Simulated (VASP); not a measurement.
All values below come from modified Becke-Johnson potential (mBJ), VASP's PBE PAW potentials (set 64) (plane waves; VASP).

VASP input:

**INCAR**
```
SYSTEM = Ga3In5As8
PREC = Accurate
ENCUT = 400
EDIFF = 1E-6
NELM = 200
ALGO = Normal
LREAL = Auto
LASPH = .TRUE.
ISMEAR = 0
SIGMA = 0.05
METAGGA = MBJ
LMIXTAU = .TRUE.
LMAXMIX = 4
LWAVE = .FALSE.
LCHARG = .FALSE.
ISIF = 0
```

File KPOINTS:
```
Automatic mesh
0
Gamma
4 4 4
0 0 0
```

### POSCAR
```
Ga3In5As8
1
    0.0000000000     6.0397731948     6.0182267055
    6.0182267055     0.0000000000     6.0182267055
    6.0182267055     6.0397731948     0.0000000000
In As Ga
5 8 3
Direct
  0.9996545565   0.9996545565   0.0003454435
  0.0000000000   1.0000000000   0.5000000000
  0.9996545565   0.5003454435   0.0003454435
  0.5003454435   0.9996545565   0.4996545565
  0.5003454435   0.5003454435   0.4996545565
  0.1403744043   0.1198689009   0.1198877939
  0.1198689009   0.1403744043   0.6198689009
  0.1343144483   0.6155934373   0.1344986772
  0.1198689009   0.6198877939   0.6198689009
  0.6155934373   0.1343144483   0.1155934373
  0.6198877939   0.1198689009   0.6403744043
  0.6155934373   0.6344986772   0.1155934373
  0.6344986772   0.6155934373   0.6343144483
  0.0000455598   0.4999544402   0.5000455598
  0.4999544402   0.0000455598   0.9999544402
  0.5000000000   0.5000000000   0.0000000000
```

POTCAR, in this order: In_d As Ga_d (PBE.64 set). Program: vasp_std. Read from the step before: WAVECAR.

Output

### OUTCAR
```
 ion  position               nearest neighbor table
   1  1.000  1.000  0.000-   6 2.65   7 2.65  10 2.67   8 2.67
   2  0.000  0.000  0.500-   6 2.65  11 2.65   9 2.65   7 2.65
   3  1.000  0.500  0.000-   9 2.65   6 2.65  12 2.67   8 2.67
   4  0.500  1.000  0.500-   7 2.65  11 2.65  10 2.67  13 2.67
   5  0.500  0.500  0.500-   9 2.65  11 2.65  12 2.67  13 2.67
   6  0.140  0.120  0.120-  15 2.50   2 2.65   1 2.65   3 2.65
   7  0.120  0.140  0.620-  14 2.50   2 2.65   4 2.65   1 2.65
   8  0.134  0.616  0.134-  14 2.54  16 2.55   1 2.67   3 2.67
   9  0.120  0.620  0.620-  14 2.50   2 2.65   5 2.65   3 2.65
  10  0.616  0.134  0.116-  15 2.54  16 2.55   1 2.67   4 2.67
  11  0.620  0.120  0.640-  15 2.50   2 2.65   5 2.65   4 2.65
  12  0.616  0.634  0.116-  15 2.54  16 2.55   3 2.67   5 2.67
  13  0.634  0.616  0.634-  14 2.54  16 2.55   4 2.67   5 2.67
  14  0.000  0.500  0.500-   7 2.50   9 2.50   8 2.54  13 2.54
  15  0.500  0.000  1.000-   6 2.50  11 2.50  12 2.54  10 2.54
  16  0.500  0.500  0.000-  10 2.55   8 2.55  13 2.55  12 2.55
  LATTYP: Found a body centered tetragonal cell.
 ALAT       =     8.5110578284
 C/A-ratio  =     1.4192767378
 Subroutine PRICEL returns:
 Original cell was already a primitive cell.
 Subroutine GETGRP returns: Found  8 space group operations
The static configuration has the point symmetry C_2 .
 The point group associated with its full space group is D_2d.
The dynamic configuration has the point symmetry C_2 .
 Subroutine INISYM returns: Found  8 space group operations
 Subroutine IBZKPT returns following result:
 Found     13 irreducible k-points:

 Following reciprocal coordinates:
            Coordinates               Weight
  0.000000  0.000000  0.000000      1.000000
  0.250000  0.000000  0.000000      8.000000
  0.500000  0.000000  0.000000      4.000000
  0.250000  0.250000  0.000000      4.000000
  0.500000  0.250000  0.000000     16.000000
 -0.250000  0.250000  0.000000      8.000000
  0.500000  0.500000  0.000000      2.000000
  0.250000  0.000000  0.250000      2.000000
...
```

OSZICAR:
```
       N       E                     dE             d eps       ncg     rms          rms(c)
DAV:   1     0.264342233980E+04    0.26434E+04   -0.10642E+01  2904   0.211E+01    0.336E+00
DAV:   2     0.264263577222E+04   -0.78657E+00   -0.10572E+01  2236   0.154E+01    0.831E+00
DAV:   3     0.264165285956E+04   -0.98291E+00   -0.46625E-01  2848   0.343E+00    0.102E+01
DAV:   4     0.264374420050E+04    0.20913E+01   -0.20031E-01  2738   0.295E+00    0.776E+00
DAV:   5     0.264689715944E+04    0.31530E+01   -0.21933E-01  2352   0.243E+00    0.387E+00
DAV:   6     0.264746083861E+04    0.56368E+00   -0.37544E-02  2570   0.724E-01    0.328E+00
DAV:   7     0.264800285045E+04    0.54201E+00   -0.13845E-02  2630   0.375E-01    0.251E+00
DAV:   8     0.264878526414E+04    0.78241E+00   -0.31420E-02  2338   0.592E-01    0.113E+00
DAV:   9     0.264900052917E+04    0.21527E+00   -0.20077E-02  2612   0.431E-01    0.538E-01
DAV:  10     0.264913649548E+04    0.13597E+00   -0.14310E-02  2372   0.314E-01    0.240E-01
DAV:  11     0.264928614901E+04    0.14965E+00   -0.37573E-03  2856   0.209E-01    0.241E-01
DAV:  12     0.264922977122E+04   -0.56378E-01   -0.15440E-03  2508   0.150E-01    0.105E-01
DAV:  13     0.264922764582E+04   -0.21254E-02   -0.17088E-04  3376   0.471E-02    0.149E-01
DAV:  14     0.264922705833E+04   -0.58749E-03   -0.12700E-05  2438   0.116E-02    0.169E-01
DAV:  15     0.264922024370E+04   -0.68146E-02   -0.95249E-07  1456   0.550E-03    0.158E-01
DAV:  16     0.264919398054E+04   -0.26263E-01   -0.52452E-05  2396   0.295E-02    0.100E-01
DAV:  17     0.264917415434E+04   -0.19826E-01   -0.26771E-05  1894   0.173E-02    0.602E-02
DAV:  18     0.264917257114E+04   -0.15832E-02   -0.51663E-06  2220   0.103E-02    0.365E-02
DAV:  19     0.264916929760E+04   -0.32735E-02   -0.10267E-06  1428   0.490E-03    0.343E-02
DAV:  20     0.264917412939E+04    0.48318E-02   -0.26342E-06  1748   0.814E-03    0.199E-02
DAV:  21     0.264917141551E+04   -0.27139E-02   -0.23771E-06  1740   0.607E-03    0.158E-02
DAV:  22     0.264917178830E+04    0.37279E-03   -0.24698E-07  1310   0.230E-03    0.122E-02
DAV:  23     0.264917332408E+04    0.15358E-02   -0.22212E-07  1304   0.218E-03    0.703E-03
DAV:  24     0.264917502122E+04    0.16971E-02   -0.13036E-07  1304   0.202E-03    0.410E-03
DAV:  25     0.264917721436E+04    0.21931E-02   -0.14352E-07  1316   0.177E-03    0.265E-03
DAV:  26     0.264917721577E+04    0.14100E-05   -0.49741E-08  1316   0.123E-03    0.261E-03
DAV:  27     0.264917729764E+04    0.81866E-04   -0.18454E-08  1316   0.755E-04    0.254E-03
DAV:  28     0.264917742838E+04    0.13075E-03   -0.14822E-08  1316   0.681E-04    0.204E-03
DAV:  29     0.264917749150E+04    0.63118E-04   -0.17580E-08  1316   0.747E-04    0.168E-03
DAV:  30     0.264917740899E+04   -0.82512E-04   -0.10672E-08  1298   0.562E-04    0.917E-04
DAV:  31     0.264917735653E+04   -0.52453E-04   -0.53689E-09  1298   0.370E-04    0.777E-04
DAV:  32     0.264917732032E+04   -0.36209E-04   -0.37204E-09  1298   0.309E-04    0.404E-04
DAV:  33     0.264917725941E+04   -0.60919E-04   -0.28874E-09  1298   0.250E-04    0.179E-04
DAV:  34     0.264917724253E+04   -0.16872E-04   -0.21975E-09  1292   0.209E-04    0.139E-04
DAV:  35     0.264917724434E+04    0.18087E-05   -0.17164E-09  1280   0.180E-04    0.113E-04
DAV:  36     0.264917728292E+04    0.38576E-04   -0.14443E-09  1280   0.173E-04    0.101E-04
DAV:  37     0.264917733111E+04    0.48191E-04   -0.14749E-09  1274   0.172E-04    0.921E-05
DAV:  38     0.264917730482E+04   -0.26289E-04   -0.10196E-09  1280   0.151E-04    0.524E-05
DAV:  39     0.264917730976E+04    0.49345E-05   -0.80417E-10  1274   0.120E-04    0.710E-05
DAV:  40     0.264917731070E+04    0.94848E-06   -0.66458E-10  1280   0.109E-04
   1 F= 0.26491773E+04 E0= 0.26491773E+04  d E =-.812937E-12
```

**OUTCAR**
```
------------------------ aborting loop because EDIFF is reached ----------------------------------------
  volume of cell :      437.51
      direct lattice vectors                 reciprocal lattice vectors
     0.000000000  6.039773195  6.018226706    -0.083080951  0.082784566  0.083080951
     6.018226706  0.000000000  6.018226706     0.083080951 -0.082784566  0.083080951
     6.018226706  6.039773195  0.000000000     0.083080951  0.082784566 -0.083080951
 POSITION                                       TOTAL-FORCE (eV/Angst)
 -----------------------------------------------------------------------------------
      6.01823      6.03977     12.03230         0.000000      0.000000      0.202773
      3.00911      3.01989      0.00000         0.000000      0.000000     -0.000000
      3.01327      6.03977      9.02734        -0.202773      0.000000     -0.000000
      9.02318      6.03977      9.02734         0.202773      0.000000     -0.000000
      6.01823      6.03977      6.02238         0.000000      0.000000     -0.202773
      1.44291      1.57192      1.56620         0.016096     -0.043446     -0.016096
      4.57532      4.46785      1.56620        -0.016096      0.043446     -0.016096
      4.51422      1.62357      4.51312        -0.002777     -0.096464      0.002777
      7.46114      4.46785      4.45202         0.016096      0.043446      0.016096
      1.50400      4.41620      4.51312         0.002777      0.096464      0.002777
      4.57532      7.61170      4.45202        -0.016096     -0.043446      0.016096
      4.51422      4.41620      7.52334        -0.002777      0.096464     -0.002777
      7.52223      7.66334      7.52334         0.002777     -0.096464     -0.002777
      6.01823      3.02044      3.00911         0.000000      0.614900     -0.000000
      6.01823      9.05911      3.00911         0.000000     -0.614900     -0.000000
      3.00911      3.01989      6.01823         0.000000      0.000000     -0.000000
 -----------------------------------------------------------------------------------
    total drift:                                0.001434      0.001714      0.001433
  FREE ENERGIE OF THE ION-ELECTRON SYSTEM (eV)
  ---------------------------------------------------
  free  energy   TOTEN  =      2649.1773107039 eV

  energy  without entropy=     2649.1773107039  energy(sigma->0) =     2649.17731070

     CMBJ =    1.0000

     CMBJA=   -0.0120

     CMBJB=    1.0230

     CMBJE=    0.5000

    CMBJ =    1.2275
```
(Selected blocks of OUTCAR.)

OUTCAR:
```
 val. band max:        3.7828282583   @ k =   0.0000   0.0000   0.0000

 cond. band min:       4.2457343294   @ k =   0.0000   0.0000   0.0000


 Fermi energy:         4.0117148466

 k-point     1 :       0.0000    0.0000    0.0000
  band No.  band energies     occupation
      1     -11.3061      2.00000
      2     -11.3055      2.00000
      3     -11.3052      2.00000
      4     -11.2652      2.00000
      5     -11.2649      2.00000
      6     -11.2542      2.00000
      7     -11.2448      2.00000
      8     -11.2388      2.00000
      9     -11.2385      2.00000
     10     -11.2183      2.00000
     11     -11.1991      2.00000
     12     -11.1607      2.00000
     13     -11.1604      2.00000
     14     -11.1512      2.00000
     15     -11.1509      2.00000
     16     -11.0215      2.00000
     17     -10.9931      2.00000
     18     -10.9930      2.00000
     19     -10.9738      2.00000
     20     -10.9729      2.00000
     21     -10.9377      2.00000
     22     -10.9376      2.00000
     23     -10.8999      2.00000
     24     -10.8997      2.00000
     25     -10.8978      2.00000
     26     -10.8934      2.00000
     27     -10.8702      2.00000
     28     -10.8664      2.00000
     29     -10.8638      2.00000
     30     -10.8637      2.00000
     31     -10.8321      2.00000
     32     -10.8125      2.00000
     33     -10.8125      2.00000
     34     -10.8026      2.00000
     35     -10.7970      2.00000
     36     -10.7781      2.00000
     37     -10.7781      2.00000
     38     -10.7776      2.00000
     39     -10.7736      2.00000
     40     -10.7353      2.00000
     41      -7.7645      2.00000
     42      -6.4692      2.00000
     43      -6.4166      2.00000
     44      -6.3938      2.00000
     45      -6.3936      2.00000
     46      -5.8825      2.00000
     47      -5.8763      2.00000
     48      -5.8762      2.00000
     49      -2.2486      2.00000
     50      -1.9171      2.00000
     51      -1.8747      2.00000
...
```

mBJ is a potential without an energy functional, so only the levels count. Unless said otherwise, spin-orbit coupling is left out, though it shifts the bands of the heavy elements here.

The cell's shape comes from a PBE relaxation.
